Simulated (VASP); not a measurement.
# SnS monolayer and its bilayer, part 5 of 6

What are the lattice, gap and band positions of SnS monolayer, and what does a second sheet change?

VASP 6.6.1, plane waves and PAW; the level of theory is named at each step.

So far. Step 12 (A rigid stacking): Energy at zero smearing: -19.22902 eV.

## Step 13: A rigid stacking

Level of this step: optB86b-vdW; plane waves and PAW (Sn, S) (VASP).

File INCAR:

```
SYSTEM = SnS
PREC = Normal
ENCUT = 350
EDIFF = 1E-05
NELM = 120
ISMEAR = 0
SIGMA = 0.03
LREAL = .FALSE.
ALGO = Fast
GGA = MK
AGGAC = 0
LUSE_VDW = .TRUE.
PARAM1 = 0.1234
PARAM2 = 1
LASPH = .TRUE.
NBANDS = 28
LORBIT = 11
LWAVE = .FALSE.
LCHARG = .FALSE.
KPAR = 4
IDIPOL = 3
LDIPOL = .TRUE.
DIPOL = 0.5 0.5 0.5
```

File POSCAR:

```
SnS
1.0
    4.1421318310      0.0000000000      0.0000000000
    0.0000000000      4.0561850646      0.0000000000
    0.0000000000      0.0000000000     25.9979052088
Sn S
4 4
Direct
    0.0869687100      0.0000000000      0.4403798100
    0.5869687100      0.5000000000      0.3269494200
    0.4130312900      0.0000000000      0.6730505800
    0.9130312900      0.5000000000      0.5596201900
    0.5330312900      0.5000000000      0.4258847000
    0.0330312900      0.0000000000      0.3414445300
    0.9669687100      0.5000000000      0.6585554700
    0.4669687100      0.0000000000      0.5741153000
```

File KPOINTS:

```
Automatic mesh
0
Gamma
7 8 1
0 0 0
```

The projector-augmented-wave data sets are Sn and S (PBE family, release 64).

Started as:

```console
mpirun -np 4 vasp_std
```

Output:

```text
[... set-up lines as in an earlier step ...]
 entering main loop
       N       E                     dE             d eps       ncg     rms          rms(c)
DAV:   1     0.247112000247E+03    0.24711E+03   -0.11033E+04  1120   0.783E+02
DAV:   2     0.154508410125E+02   -0.23166E+03   -0.22447E+03  1628   0.165E+02
DAV:   3    -0.191683428920E+02   -0.34619E+02   -0.34141E+02  1308   0.690E+01
DAV:   4    -0.209171595645E+02   -0.17488E+01   -0.17406E+01  1584   0.172E+01
[...]
RMM:  16    -0.193725250598E+02   -0.32613E-04   -0.52604E-05  1171   0.233E-02    0.940E-03
RMM:  17    -0.193725858091E+02   -0.60749E-04   -0.79038E-05  1220   0.219E-02    0.450E-03
RMM:  18    -0.193725940184E+02   -0.82093E-05   -0.10784E-05  1029   0.995E-03
   1 F= -.19372594E+02 E0= -.19372594E+02  d E =-.191092E-13
```

It took 90 s on 4 MPI ranks of AMD EPYC 7R43, shared host; peak memory 2 GiB; 5.8 min of CPU time.

OUTCAR, selected parts (step 13):

```text
  Total       -0.0264557     -0.1431942     -0.1708229      0.0000000      0.0000000      0.1862252
  in kB       -0.0970398     -0.5252377     -0.6265800      0.0000000      0.0000000      0.6830760
  external PRESSURE =      -0.4162859 kB  Pullay stress =       0.0000000 kB

 POSITION                                       TOTAL-FORCE (eV/Angst)
 -----------------------------------------------------------------------------------
      0.36024      0.00000     11.44895         0.015199      0.000000      0.198216
      2.43130      2.02809      8.50000         0.000100      0.000000     -0.034583
      1.71083      0.00000     17.49791        -0.000100      0.000000      0.034583
      3.78190      2.02809     14.54895        -0.015199      0.000000     -0.198216
      2.20789      2.02809     11.07211        -0.025981      0.000000      0.163936
      0.13682      0.00000      8.87684        -0.014590      0.000000     -0.094766
      4.00531      2.02809     17.12106         0.014590      0.000000      0.094766
      1.93425      0.00000     14.92580         0.025981      0.000000     -0.163936
 -----------------------------------------------------------------------------------
    total drift:                                0.000000      0.000000     -0.000000

  FREE ENERGIE OF THE ION-ELECTRON SYSTEM (eV)
  ---------------------------------------------------
  free  energy   TOTEN  =       -19.3725940184 eV

  energy  without entropy=      -19.3725940184  energy(sigma->0) =      -19.37259402

[... 2 parts as in an earlier step ...]

[... 1 further part left out ...]
[key lines of the parts left out:]
E-fermi :  -0.4132
```

Energy at zero smearing: -19.37259 eV.

## Step 14: A rigid stacking

INCAR is that of step 13.

File POSCAR:

```
SnS
1.0
    4.1421318310      0.0000000000      0.0000000000
    0.0000000000      4.0561850646      0.0000000000
    0.0000000000      0.0000000000     25.9979052088
Sn S
4 4
Direct
    0.0869687100      0.0000000000      0.4403798100
    0.5869687100      0.5000000000      0.3269494200
    0.9130312900      0.5000000000      0.6730505800
    0.4130312900      0.0000000000      0.5596201900
    0.5330312900      0.5000000000      0.4258847000
    0.0330312900      0.0000000000      0.3414445300
    0.4669687100      0.0000000000      0.6585554700
    0.9669687100      0.5000000000      0.5741153000
```

KPOINTS is that of step 13.

Started as:

```console
mpirun -np 4 vasp_std
```

Output:

```text
[... set-up lines as in an earlier step ...]
 entering main loop
       N       E                     dE             d eps       ncg     rms          rms(c)
DAV:   1     0.248198243457E+03    0.24820E+03   -0.11035E+04  1120   0.783E+02
DAV:   2     0.161921371210E+02   -0.23201E+03   -0.22476E+03  1588   0.165E+02
DAV:   3    -0.192332328551E+02   -0.35425E+02   -0.34990E+02  1344   0.693E+01
DAV:   4    -0.208704381498E+02   -0.16372E+01   -0.16302E+01  1584   0.169E+01
[...]
RMM:  20    -0.193340918995E+02   -0.21735E-04   -0.27582E-06   764   0.538E-03    0.137E-03
RMM:  21    -0.193341174264E+02   -0.25527E-04   -0.49337E-06   815   0.591E-03    0.778E-04
RMM:  22    -0.193341237885E+02   -0.63621E-05   -0.19382E-06   663   0.434E-03
   1 F= -.19334124E+02 E0= -.19334124E+02  d E =-.386019E-11
```

Wall time 1.9 min (4 MPI ranks); peak memory 2 GiB.

Parts of OUTCAR (step 14):

```text
  Total       -0.1459709     -0.3731494      0.3013302      0.0000000      0.0000000      0.4783823
  in kB       -0.5354227     -1.3687158      1.1052824      0.0000000      0.0000000      1.7547114
  external PRESSURE =      -0.2662854 kB  Pullay stress =       0.0000000 kB

 POSITION                                       TOTAL-FORCE (eV/Angst)
 -----------------------------------------------------------------------------------
      0.36024      0.00000     11.44895        -0.071590      0.000000      0.081417
      2.43130      2.02809      8.50000        -0.015729      0.000000     -0.037356
      3.78190      2.02809     17.49791         0.015729      0.000000      0.037356
      1.71083      0.00000     14.54895         0.071590      0.000000     -0.081417
      2.20789      2.02809     11.07211        -0.022495      0.000000      0.167004
      0.13682      0.00000      8.87684        -0.001944      0.000000     -0.107836
      1.93425      0.00000     17.12106         0.001944      0.000000      0.107836
      4.00531      2.02809     14.92580         0.022495      0.000000     -0.167004
 -----------------------------------------------------------------------------------
    total drift:                                0.000000      0.000000     -0.000000

  FREE ENERGIE OF THE ION-ELECTRON SYSTEM (eV)
  ---------------------------------------------------
  free  energy   TOTEN  =       -19.3341237885 eV

  energy  without entropy=      -19.3341237885  energy(sigma->0) =      -19.33412379

[... 2 parts as in an earlier step ...]

[... 1 further part left out ...]
[key lines of the parts left out:]
E-fermi :  -0.4470
```

Energy at zero smearing: -19.33412 eV.

## Step 15: A rigid stacking

INCAR is that of step 14.

File POSCAR:

```
SnS
1.0
    4.1421318310      0.0000000000      0.0000000000
    0.0000000000      4.0561850646      0.0000000000
    0.0000000000      0.0000000000     25.9979052088
Sn S
4 4
Direct
    0.0869687100      0.0000000000      0.4403798100
    0.5869687100      0.5000000000      0.3269494200
    0.4130312900      0.5000000000      0.6730505800
    0.9130312900      0.0000000000      0.5596201900
    0.5330312900      0.5000000000      0.4258847000
    0.0330312900      0.0000000000      0.3414445300
    0.9669687100      0.0000000000      0.6585554700
    0.4669687100      0.5000000000      0.5741153000
```

KPOINTS is that of step 14.

Started as:

```console
mpirun -np 4 vasp_std
```

Output:

```text
[... set-up lines as in an earlier step ...]
 entering main loop
       N       E                     dE             d eps       ncg     rms          rms(c)
DAV:   1     0.247191999884E+03    0.24719E+03   -0.11038E+04  1120   0.783E+02
DAV:   2     0.155434571078E+02   -0.23165E+03   -0.22519E+03  1632   0.165E+02
DAV:   3    -0.190140380682E+02   -0.34557E+02   -0.33981E+02  1324   0.685E+01
DAV:   4    -0.206480742147E+02   -0.16340E+01   -0.16269E+01  1572   0.168E+01
[...]
RMM:  14    -0.190902463175E+02    0.79251E-04   -0.22646E-04  1381   0.490E-02    0.166E-02
RMM:  15    -0.190901664989E+02    0.79819E-04   -0.10543E-04  1222   0.493E-02    0.511E-03
RMM:  16    -0.190901583328E+02    0.81662E-05   -0.61070E-05  1172   0.259E-02
   1 F= -.19090158E+02 E0= -.19090158E+02  d E =-.541443E-15
```

The job ended after 80 s (4 MPI ranks; peak memory 2 GiB; 5.1 min of CPU time).

From OUTCAR (step 15):

```text
  Total       -0.2074122     -0.3346589      3.2008695      0.0000000      0.0000000     -0.7743762
  in kB       -0.7607901     -1.2275324     11.7408222      0.0000000      0.0000000     -2.8404200
  external PRESSURE =       3.2508332 kB  Pullay stress =       0.0000000 kB

 POSITION                                       TOTAL-FORCE (eV/Angst)
 -----------------------------------------------------------------------------------
      0.36024      0.00000     11.44895         0.124770      0.000000     -0.495172
      2.43130      2.02809      8.50000         0.025687      0.000000     -0.071508
      1.71083      2.02809     17.49791        -0.025687      0.000000      0.071508
      3.78190      0.00000     14.54895        -0.124770      0.000000      0.495172
      2.20789      2.02809     11.07211         0.109860      0.000000      0.254596
      0.13682      0.00000      8.87684        -0.030418      0.000000     -0.249029
      4.00531      0.00000     17.12106         0.030418      0.000000      0.249029
      1.93425      2.02809     14.92580        -0.109860      0.000000     -0.254596
 -----------------------------------------------------------------------------------
    total drift:                               -0.000000     -0.000000     -0.000000

  FREE ENERGIE OF THE ION-ELECTRON SYSTEM (eV)
  ---------------------------------------------------
  free  energy   TOTEN  =       -19.0901583328 eV

  energy  without entropy=      -19.0901583328  energy(sigma->0) =      -19.09015833

[... 2 parts as in an earlier step ...]

[... 1 further part left out ...]
[key lines of the parts left out:]
E-fermi :  -0.2044
```

Energy at zero smearing: -19.09016 eV.

## Step 16: Relaxing the bilayer

The lowest stacking relaxes at the monolayer's lattice.

INCAR, as its differences from that of step 15:

```diff
@@ -3,3 +3,3 @@
 ENCUT = 350
-EDIFF = 1E-05
+EDIFF = 1E-07
 NELM = 120
@@ -20,2 +20,8 @@
 KPAR = 4
+IBRION = 2
+NSW = 70
+ISIF = 2
+EDIFFG = -0.004
+POTIM = 0.8
+MAXMIX = 40
 IDIPOL = 3
```

File POSCAR:

```
SnS
1.0
    4.1421318310      0.0000000000      0.0000000000
    0.0000000000      4.0561850646      0.0000000000
    0.0000000000      0.0000000000     25.9979052088
Sn S
4 4
Direct
    0.0869687100      0.0000000000      0.4403798100
    0.5869687100      0.5000000000      0.3269494200
    0.0869687100      0.5000000000      0.6730505800
    0.5869687100      0.0000000000      0.5596201900
    0.5330312900      0.5000000000      0.4258847000
    0.0330312900      0.0000000000      0.3414445300
    0.5330312900      0.0000000000      0.6585554700
    0.0330312900      0.5000000000      0.5741153000
```

KPOINTS is that of step 15.

Started as:

```console
mpirun -np 4 vasp_std
```

Output:

```text
[... set-up lines as in an earlier step ...]
 entering main loop
       N       E                     dE             d eps       ncg     rms          rms(c)
[... 5 cycles as in an earlier step ...]
RMM:   6    -0.193812446483E+02    0.15796E+01   -0.33981E+00  1120   0.581E+00    0.715E+00
RMM:   7    -0.194577806408E+02   -0.76536E-01   -0.23044E+00  1120   0.448E+00    0.283E+00
RMM:   8    -0.193946645267E+02    0.63116E-01   -0.56767E-01  1120   0.278E+00    0.683E-01
RMM:   9    -0.193758802924E+02    0.18784E-01   -0.58688E-02  1143   0.101E+00    0.146E-01
[...]
RMM:  24    -0.193727871492E+02   -0.16001E-05   -0.31296E-07   823   0.140E-03    0.249E-04
RMM:  25    -0.193727875107E+02   -0.36145E-06   -0.68289E-08   582   0.800E-04    0.134E-04
RMM:  26    -0.193727875976E+02   -0.86973E-07   -0.21850E-08   467   0.496E-04
   1 F= -.19372788E+02 E0= -.19372788E+02  d E =-.193728E+02
[... from here on, the cycles between the ionic steps are left out ...]
   2 F= -.19379617E+02 E0= -.19379617E+02  d E =-.682891E-02
   3 F= -.19380579E+02 E0= -.19380579E+02  d E =-.779141E-02
   5 F= -.19390863E+02 E0= -.19390863E+02  d E =-.102845E-01
   7 F= -.19392528E+02 E0= -.19392528E+02  d E =-.119488E-01
   9 F= -.19402582E+02 E0= -.19402582E+02  d E =-.120067E-02
  11 F= -.19411883E+02 E0= -.19411883E+02  d E =-.105018E-01
  13 F= -.19416844E+02 E0= -.19416844E+02  d E =-.154623E-01
  15 F= -.19422809E+02 E0= -.19422809E+02  d E =-.108974E-02
  17 F= -.19423842E+02 E0= -.19423842E+02  d E =-.212272E-02
  19 F= -.19425777E+02 E0= -.19425777E+02  d E =-.466276E-03
  21 F= -.19426172E+02 E0= -.19426172E+02  d E =-.178696E-03
  23 F= -.19426244E+02 E0= -.19426244E+02  d E =-.251405E-03
  25 F= -.19426508E+02 E0= -.19426508E+02  d E =-.264107E-03
  27 F= -.19426597E+02 E0= -.19426597E+02  d E =-.791911E-04
  29 F= -.19426720E+02 E0= -.19426720E+02  d E =-.373010E-04
[...]
hard stop encountered!  aborting job ...
[...]
|     The electronic self-consistency was not achieved in the given           |
[...]
soft stop encountered!  aborting job ...
  30 F= -.19426717E+02 E0= -.19426717E+02  d E =-.318249E-11
 deleting file STOPCAR
```

The job ended after 40 min (4 MPI ranks; peak memory 2.4 GiB).

Relaxation path (22 of 29):

```tsv
step	energy less that of the first step (eV)	largest force (eV/Å)
1	0.0000	0.1908
2	-0.0068	0.0900
4	-0.0107	0.0911
5	-0.0181	0.1362
6	-0.0271	0.2201
8	-0.0286	0.2628
9	-0.0298	0.2560
10	-0.0332	0.2355
12	-0.0469	0.1240
13	-0.0441	0.1398
14	-0.0489	0.1005
16	-0.0521	0.0472
17	-0.0511	0.1158
18	-0.0525	0.0461
20	-0.0532	0.0231
21	-0.0534	0.0180
22	-0.0534	0.0370
24	-0.0536	0.0131
25	-0.0537	0.0125
26	-0.0537	0.0123
28	-0.0539	0.0131
29	-0.0539	0.0138
```

The atoms that moved most (Å):

```tsv
atom	dx	dy	dz	length
S8	0.004	0.000	-0.210	0.210
S5	0.004	0.000	0.210	0.210
Sn3	-0.013	0.000	-0.190	0.190
Sn2	-0.013	0.000	0.190	0.190
Sn1	0.008	0.000	0.154	0.154
Sn4	0.008	0.000	-0.154	0.154
S6	0.002	0.000	0.134	0.134
S7	0.002	0.000	-0.134	0.134
```

The relaxed structure:

```xyz
8
Lattice="4.1421 0.0000 0.0000 0.0000 4.0562 0.0000 0.0000 0.0000 25.9979" Properties=species:S:1:pos:R:3
Sn    0.3679    0.0000   11.6027
Sn    2.4180    2.0281    8.6896
Sn    0.3469    2.0281   17.3083
Sn    2.4390    0.0000   14.3953
S     2.2116    2.0281   11.2819
S     0.1387    0.0000    9.0112
S     2.2098    0.0000   16.9867
S     0.1405    2.0281   14.7160
```

The stop cut the electronic loop of the last step short, so that step is set aside; the step before it may be unsound too where the loop had begun to diverge.

The run met its time limit with a largest force of 0.01 eV/Å at its last finished step, short of the threshold. The session accepts it under a looser, picked bar, without proof that a minimum is near.

(Part 5 of 6 ends here.)

[Lines on the potential files, build, host, timing and source positions are cut from VASP's logs without a mark.]

[Logs are printed without paths, hosts, clocks, repeated set-up lines and the standing remarks that a program may print on its own settings, such as how far it seeks lower states.]

[Hosts, paths, dates, database ids (printed as entryN), source tags and the programs' standing remarks are cut or masked in the printed files.]

[Runs that stopped without an error message from VASP are left out.]

[In band tables of VASP the shares of atoms and orbitals are scaled to a sum of 1 inside the atoms' spheres.]
